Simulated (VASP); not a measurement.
These are RPBE GGA, VASP's PBE PAW potentials (set 64) (plane waves; VASP) values and carry that method's errors.

VASP input:

### INCAR
```
SYSTEM=Ta
PREC=Accurate; ENCUT=520; LREAL=.FALSE.
LASPH=.TRUE.; ICHARG=11
EDIFF=1E-7; NELM=100; ALGO=Normal
LMAXMIX=6
ISMEAR=0; SIGMA=0.05
GGA=RP
LWAVE=.FALSE.; LCHARG=.FALSE.; LORBIT=11
```

**KPOINTS**
```
k-points along high-symmetry lines
15
Line-mode
Reciprocal
  0.000000   0.000000   0.000000 ! GAMMA
  0.500000  -0.500000   0.500000 ! H

  0.500000  -0.500000   0.500000 ! H
  0.000000  -0.000000   0.500000 ! N

  0.000000  -0.000000   0.500000 ! N
  0.000000   0.000000   0.000000 ! GAMMA

  0.000000   0.000000   0.000000 ! GAMMA
  0.250000   0.250000   0.250000 ! P

  0.250000   0.250000   0.250000 ! P
  0.500000  -0.500000   0.500000 ! H

  0.250000   0.250000   0.250000 ! P
  0.000000  -0.000000   0.500000 ! N
```

File POSCAR:
```
Ta
2.8901260
 -0.5773502974   0.5773502974   0.5773502974
  0.5773502974  -0.5773502974   0.5773502974
  0.5773502974   0.5773502974  -0.5773502974
Ta
1
Direct
  0.0000000000   0.0000000000   0.0000000000
```

POTCAR, in this order: Ta_pv (PBE.64 set). Program: vasp_std. Read from the step before: CHGCAR.

What VASP printed:

### OUTCAR
```
 ion  position               nearest neighbor table
   1  0.000  0.000  0.000-
  LATTYP: Found a body centered cubic cell.
 ALAT       =     3.3372302110
 Subroutine PRICEL returns:
 Original cell was already a primitive cell.
 Subroutine GETGRP returns: Found 48 space group operations
The static configuration has the point symmetry O_h .
The dynamic configuration has the point symmetry O_h .
 Subroutine INISYM returns: Found 48 space group operations
   k-points           NKPTS =     90   k-points in BZ     NKDIM =     90   number of bands    NBANDS=      9
   number of dos      NEDOS =    301   number of ions     NIONS =      1
   total plane-waves  NPLWV =  13824
   dimension x,y,z NGX =    24 NGY =   24 NGZ =   24
   dimension x,y,z NGXF=    48 NGYF=   48 NGZF=   48
   ions per type =               1
   PREC   = accura    normal or accurate (medium, high low for compatibility)
   ISTART =      0    job   : 0-new  1-cont  2-samecut
   ICHARG =     11    charge: 1-file 2-atom 10-const
   ISPIN  =      1    spin polarized calculation?
   LNONCOLLINEAR =      F non collinear calculations
   LSORBIT =      F    spin-orbit coupling
   INIWAV =      1    electr: 0-lowe 1-rand  2-diag
   ENCUT  =  520.0 eV  38.22 Ry    6.18 a.u.   5.37  5.37  5.37*2*pi/ulx,y,z
   NELM   =    100;   NELMIN=  2; NELMDL= -5     # of ELM steps
...
```

### OSZICAR
```
       N       E                     dE             d eps       ncg     rms          rms(c)
DAV:   1     0.475350755662E+02    0.47535E+02   -0.66162E+03  1628   0.115E+03
DAV:   2    -0.112003562747E+02   -0.58735E+02   -0.57812E+02  2076   0.246E+02
DAV:   3    -0.119174645294E+02   -0.71711E+00   -0.67984E+00  2033   0.266E+01
DAV:   4    -0.119255701687E+02   -0.81056E-02   -0.78819E-02  1852   0.181E+00
DAV:   5    -0.119256479962E+02   -0.77827E-04   -0.77749E-04  1923   0.147E-01
DAV:   6    -0.119256498848E+02   -0.18886E-05   -0.18880E-05  2040   0.151E-02
DAV:   7    -0.119256499336E+02   -0.48861E-07   -0.48769E-07  1828   0.169E-03
   1 F= -.11925650E+02 E0= -.11923029E+02  d E =-.524153E-02
```

OUTCAR:
```
 val. band max:        6.0309261657   @ k =   0.0179   0.0179   0.0179

 cond. band min:       6.0362455519   @ k =   0.0000   0.0000   0.0357



 k-point     1 :       0.0000    0.0000    0.0000
  band No.  band energies     occupation
      1     -27.9095      2.00000
      2     -27.9095      2.00000
      3     -27.9095      2.00000
      4      -2.4683      2.00000
      5       6.0725      0.26224
      6       6.0725      0.26223
      7       6.0725      0.26223
      8       9.2409      0.00000
      9       9.2409      0.00000

 k-point     2 :       0.0357   -0.0357    0.0357
  band No.  band energies     occupation
      1     -27.9292      2.00000
      2     -27.9183      2.00000
      3     -27.9183      2.00000
      4      -2.3582      2.00000
      5       6.0555      0.52344
      6       6.0555      0.52343
      7       6.1247      0.00944
      8       9.0547      0.00000
      9       9.3035      0.00000

 k-point     3 :       0.0714   -0.0714    0.0714
  band No.  band energies     occupation
      1     -27.9856      2.00000
      2     -27.9446      2.00000
      3     -27.9446      2.00000
      4      -2.0342      2.00000
      5       6.0152      1.38296
      6       6.0152      1.38295
      7       6.2803      0.00000
      8       8.5450      0.00000
      9       9.4827      0.00000

 k-point     4 :       0.1071   -0.1071    0.1071
  band No.  band energies     occupation
      1     -28.0709      2.00000
      2     -27.9870      2.00000
      3     -27.9870      2.00000
      4      -1.5160      2.00000
      5       5.9803      1.86316
      6       5.9803      1.86316
      7       6.5369      0.00000
      8       7.8201      0.00000
      9       9.7508      0.00000

 k-point     5 :       0.1429   -0.1429    0.1429
  band No.  band energies     occupation
      1     -28.1741      2.00000
      2     -28.0439      2.00000
      3     -28.0439      2.00000
      4      -0.8356      2.00000
...
```

The density is held fixed in this step, so its total energy and stress have no physical meaning. Ta is a metal: the tiny gap between the printed band edges only reflects the spacing of levels at the sampled k-points. The occupations come from filling the points of the path, not a uniform mesh, so they don't give the true Fermi level. Unless said otherwise, spin-orbit coupling is left out, though it shifts the bands of the heavy elements here.

The compound is Ta in the bcc structure. It was relaxed first.
